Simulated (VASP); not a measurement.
OSZICAR of a VASP run on MnSb (a trial cell in the zincblende structure, space group F-43m):

OSZICAR:
```
       N       E                     dE             d eps       ncg     rms          rms(c)
DAV:   1     0.685631054839E+02    0.68563E+02   -0.92019E+03   296   0.904E+02
DAV:   2    -0.109057268217E+02   -0.79469E+02   -0.74135E+02   254   0.222E+02
DAV:   3    -0.134498259867E+02   -0.25441E+01   -0.25328E+01   282   0.468E+01
DAV:   4    -0.134843393193E+02   -0.34513E-01   -0.34512E-01   282   0.555E+00
DAV:   5    -0.134854893648E+02   -0.11500E-02   -0.11500E-02   310   0.102E+00    0.995E+00
DAV:   6    -0.144535451814E+02   -0.96806E+00   -0.14108E+01   240   0.495E+01    0.179E+01
DAV:   7    -0.122346498638E+02    0.22189E+01   -0.63148E+00   240   0.366E+01    0.581E+00
DAV:   8    -0.123185322831E+02   -0.83882E-01   -0.28907E-01   240   0.468E+00    0.257E+00
DAV:   9    -0.123018355800E+02    0.16697E-01   -0.20240E-01   240   0.499E+00    0.142E+00
DAV:  10    -0.123100042195E+02   -0.81686E-02   -0.24073E-02   275   0.121E+00    0.915E-01
DAV:  11    -0.123121291521E+02   -0.21249E-02   -0.22038E-03   261   0.548E-01    0.479E-01
DAV:  12    -0.123127498361E+02   -0.62068E-03   -0.14759E-03   275   0.397E-01    0.186E-01
DAV:  13    -0.123128358123E+02   -0.85976E-04   -0.10614E-03   261   0.346E-01    0.824E-02
DAV:  14    -0.123128687559E+02   -0.32944E-04   -0.14165E-04   254   0.110E-01    0.378E-02
DAV:  15    -0.123128745459E+02   -0.57899E-05   -0.18962E-05   275   0.447E-02    0.798E-03
DAV:  16    -0.123128754142E+02   -0.86837E-06   -0.23367E-06   244   0.101E-02
   1 F= -.12312875E+02 E0= -.12311066E+02  d E =-.542929E-02  mag=     3.9999
```

**Question.** Which electronic solver shows in the log?

**Answer.** It is blocked Davidson (ALGO = Normal, or the opening steps of other solvers). The INCAR had ALGO = Normal.

**Question.** How was spin treated?

**Answer.** Collinear spin (ISPIN = 2): the summary line carries one mag value, 4.00 μB in the cell.

**Question.** Can the final energy be trusted as converged?

**Answer.** Self-consistency was reached. It stopped with EDIFF = 1E-6, NELM = 100 (PBE GGA, plane waves, VASP's PBE PAW potentials (set 64)).  The moments were started parallel, and other spin orders were not tried in this run.

The structure was generated: MnSb was put into the zincblende type (F-43m), which need not be its known phase. The cell was not relaxed at this level. The k-mesh is coarse (spacing up to 0.59 per Å, 2π included), so the numbers may not be converged in it. The run is one of a series of settings (KPOINTS 3×3×3 Monkhorst-Pack mesh against the base run), some of them coarse on purpose.
